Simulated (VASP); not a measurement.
# BePdO3 (Pm-3m) in VASP: notebook, part 2 of 2

VASP 6.6.1. Earlier steps stand in the parts before.

**3. Relaxation of cell and atoms, PBEsol**

This run uses another cell than the first one, of 11.17 Å³/atom.

Input file INCAR:

```
SYSTEM = BePdO3
PREC = Accurate
ENCUT = 600
EDIFF = 1E-6
ISMEAR = 0
SIGMA = 0.1
LREAL = .FALSE.
LASPH = .TRUE.
NELM = 80
ALGO = Normal
ISIF = 3
LWAVE = .FALSE.
LCHARG = .FALSE.
GGA = PS
IBRION = 2
NSW = 100
EDIFFG = -0.005
```

Input file KPOINTS:

```
Automatic mesh
0
G
  10 10 10
  0 0 0
```

Input file POSCAR:

```
BePdO3
1.0
    3.8221543307      0.0000000000      0.0000000000
    0.0000000000      3.8221543307      0.0000000000
    0.0000000000      0.0000000000      3.8221543307
Be Pd O
1 1 3
Direct
    0.0000000000      0.0000000000      0.0000000000
    0.5000000000      0.5000000000      0.5000000000
    0.0000000000      0.5000000000      0.5000000000
    0.5000000000      0.0000000000      0.5000000000
    0.5000000000      0.5000000000      0.0000000000
```

Potentials or basis: VASP PAW PBE potentials, release 64 (Be, Pd, O).

Started as:

```console
cat potpaw_PBE.64/Be/POTCAR potpaw_PBE.64/Pd/POTCAR potpaw_PBE.64/O/POTCAR > POTCAR
mpirun -np 1 vasp_std > vasp.out
```

OUTCAR:

```text
SYSTEM = BePdO3
   PREC = Accurate
   ENCUT = 600
   EDIFF = 1E-6
   ISMEAR = 0
   LREAL = .FALSE.
   LASPH = .TRUE.
   NELM = 80
   ISIF = 3
   GGA = PS
   IBRION = 2
   NSW = 100
   EDIFFG = -0.005

 ion  position               nearest neighbor table
   1  0.000  0.000  0.000-
   2  0.500  0.500  0.500-   3 1.91   4 1.91   5 1.91   5 1.91   4 1.91   3 1.91
   3  0.000  0.500  0.500-   2 1.91   2 1.91
   4  0.500  0.000  0.500-   2 1.91   2 1.91
   5  0.500  0.500  0.000-   2 1.91   2 1.91

  LATTYP: Found a simple cubic cell.
 ALAT       =     3.8221543307

  Lattice vectors:

 A1 = (   3.8221543307,   0.0000000000,   0.0000000000)
 A2 = (   0.0000000000,   3.8221543307,   0.0000000000)
 A3 = (   0.0000000000,   0.0000000000,   3.8221543307)

Analysis of symmetry for initial positions (statically):
=====================================================================
 Subroutine PRICEL returns:
 Original cell was already a primitive cell.

 Routine SETGRP: Setting up the symmetry group for a
 simple cubic supercell.

 Subroutine GETGRP returns: Found 48 space group operations
 (whereof 48 operations were pure point group operations)
 out of a pool of 48 trial point group operations.

The static configuration has the point symmetry O_h .

Analysis of symmetry for dynamics (positions and initial velocities):
=====================================================================
 Subroutine PRICEL returns:
 Original cell was already a primitive cell.

 Routine SETGRP: Setting up the symmetry group for a
 simple cubic supercell.

 Subroutine GETGRP returns: Found 48 space group operations
 (whereof 48 operations were pure point group operations)
 out of a pool of 48 trial point group operations.

The dynamic configuration has the point symmetry O_h .

[... 129 lines left out ...]
   GGA     = PS    functional components
   LHFCALC =     F    Hartree Fock is set to
   AEXX    =    0.0000 exact exchange contribution
   IVDW    =     0    specifies the selected vdW correction
   LEPSILON=     F    determine dielectric tensor
   LRPA    =     F    only Hartree local field effects (RPA)
 conjugate gradient relaxation of ions
 non-spin polarized calculation
 Gauss-broadening in eV      SIGMA  =   0.10
  energy-cutoff  :      600.00
  volume of cell :       55.84
 maximum number of plane-waves:      1888
 NGX is ok and might be reduce to    32
   NGX = 15   NGY = 15   NGZ = 15

--------------------------------------- Ionic step        1  -------------------------------------------

 number of electron      30.0000011 magnetization

 Free energy of the ion-electron system (eV)
  ---------------------------------------------------
  ext. energy  EPLUGINS =         0.00000000
  ---------------------------------------------------
  free energy    TOTEN  =       -24.55544686 eV

  energy without entropy =      -24.52977566  energy(sigma->0) =      -24.54261126

------------------------ aborting loop because EDIFF is reached ----------------------------------------

  FORCE on cell =-STRESS in cart. coord.  units (eV):
  Direction    XX          YY          ZZ          XY          YZ          ZX
  --------------------------------------------------------------------------------------
  -------------------------------------------------------------------------------------
  Total       -0.4071067     -0.4071067     -0.4071067     -0.0000000      0.0000000      0.0000000
  in kB      -11.6813817    -11.6813817    -11.6813817     -0.0000000      0.0000000      0.0000000
  external PRESSURE =     -11.6813817 kB  Pullay stress =       0.0000000 kB
[... 65 lines left out ...]
--------------------------------------- Ionic step        3  -------------------------------------------

 number of electron      30.0000014 magnetization

 Free energy of the ion-electron system (eV)
  ---------------------------------------------------
  ext. energy  EPLUGINS =         0.00000000
  ---------------------------------------------------
  free energy    TOTEN  =       -24.55676548 eV

  energy without entropy =      -24.53204849  energy(sigma->0) =      -24.54440699

 E-fermi :   4.2199     XC(G=0): -10.9866

 val. band max:        4.2168632142   @ k =   0.5000   0.4000   0.0000
 cond. band min:       4.2282511188   @ k =   0.5000   0.2000   0.1000
 fundamental gap:      0.0113879046
 Fermi energy:         4.2198588837

 k-point     1 :       0.0000    0.0000    0.0000
  band No.  band energies     occupation
      1     -14.6318      2.00000
      2     -13.4425      2.00000
      3     -13.4425      2.00000
      4      -0.4844      2.00000
      5      -0.4844      2.00000
      6      -0.4844      2.00000
[... 505 lines left out ...]
      6      -1.1055      2.00000
[... 11 lines left out ...]
     18       6.5342      0.00000
     19       9.0908      0.00000

 [... further k-points ...]

------------------------ aborting loop because EDIFF is reached ----------------------------------------

  FORCE on cell =-STRESS in cart. coord.  units (eV):
  Direction    XX          YY          ZZ          XY          YZ          ZX
  --------------------------------------------------------------------------------------
  -------------------------------------------------------------------------------------
  Total       -0.0037052     -0.0037052     -0.0037052      0.0000000      0.0000000     -0.0000000
  in kB       -0.1070375     -0.1070375     -0.1070375      0.0000000      0.0000000     -0.0000000
  external PRESSURE =      -0.1070375 kB  Pullay stress =       0.0000000 kB
[... 20 lines left out ...]
  FREE ENERGIE OF THE ION-ELECTRON SYSTEM (eV)
  ---------------------------------------------------
  free  energy   TOTEN  =       -24.5567654846 eV

  energy  without entropy=      -24.5320484856  energy(sigma->0) =      -24.54440699

 reached required accuracy - stopping structural energy minimisation
```

OSZICAR:

```text
N       E                     dE             d eps       ncg     rms          rms(c)
DAV:   1     0.212405776253E+03    0.21241E+03   -0.17736E+04  2128   0.169E+03
DAV:   2    -0.101380909929E+02   -0.22254E+03   -0.20877E+03  2357   0.347E+02
DAV:   3    -0.316409410687E+02   -0.21503E+02   -0.20895E+02  2702   0.112E+02
[... 24 lines left out ...]
DAV:   3    -0.245569569765E+02    0.29918E-03   -0.28483E-03  2572   0.651E-01    0.201E-01
DAV:   4    -0.245568219256E+02    0.13505E-03   -0.61898E-04  2257   0.350E-01    0.163E-01
DAV:   5    -0.245567713758E+02    0.50550E-04   -0.17153E-04  2711   0.123E-01    0.170E-02
DAV:   6    -0.245567661932E+02    0.51826E-05   -0.18342E-05  2522   0.315E-02    0.617E-03
DAV:   7    -0.245567654846E+02    0.70860E-06   -0.47312E-06  2388   0.153E-02
   3 F= -.24556765E+02 E0= -.24544407E+02  d E =-.131862E-02
```

It took 77 s on 1 thread of AMD EPYC 9R14 (Zen 4), shared host; peak memory 0.2 GiB.

What came out:

| Quantity | Value |
| --- | --- |
| Free energy | -24.5568 eV |
| Relaxed volume | 11.09 Å³/atom |
| Relaxed cell | a = 3.814 Å, b = 3.814 Å, c = 3.814 Å, α = 90.00°, β = 90.00°, γ = 90.00° |
| Space group after relaxing (to 0.1 Å) | Pm-3m (No. 221) |
| Energy gained by relaxing | 0.3 meV/atom |
| Ionic steps | 3 |
| Pressure after relaxing | 0.0 GPa |
| Band gap on the k mesh | zero (bands 15 and 16 overlap by 1.44 eV) |

Step by step:
| step | energy change (eV) | largest force (eV/Å) | pressure (GPa) | volume (Å³) |
| --- | --- | --- | --- | --- |
| 1 | 0.0000 | 0.0000 | -1.17 | 55.84 |
| 2 | -0.0006 | 0.0000 | 0.82 | 55.18 |
| 3 | -0.0013 | 0.0000 | -0.01 | 55.46 |

Final structure:
```
Be Pd O
1.0
     3.81354    0.00000    0.00000
     0.00000    3.81354    0.00000
     0.00000    0.00000    3.81354
Be Pd O
1 1 3
Direct
  0.00000 0.00000 0.00000
  0.50000 0.50000 0.50000
  0.00000 0.50000 0.50000
  0.50000 0.00000 0.50000
  0.50000 0.50000 0.00000
```

Levels at points of the mesh, in eV from the Fermi level:
```
           k point  band 13  band 14  band 15  band 16  band 17  band 18
(0.00, 0.00, 0.00)    -1.65    -1.65    -1.65    -1.31    -1.31    -0.15
(0.50, 0.00, 0.00)    -1.56    -1.30     0.03     0.03     2.50     2.90
(0.50, 0.50, 0.00)    -0.49     0.14     0.14     0.59     3.09     4.86
(0.50, 0.50, 0.50)    -0.25    -0.25    -0.25     0.71     5.32     5.32
```

Caveat: the PAW data sets were made with another functional, which shifts forces and pressure a little.
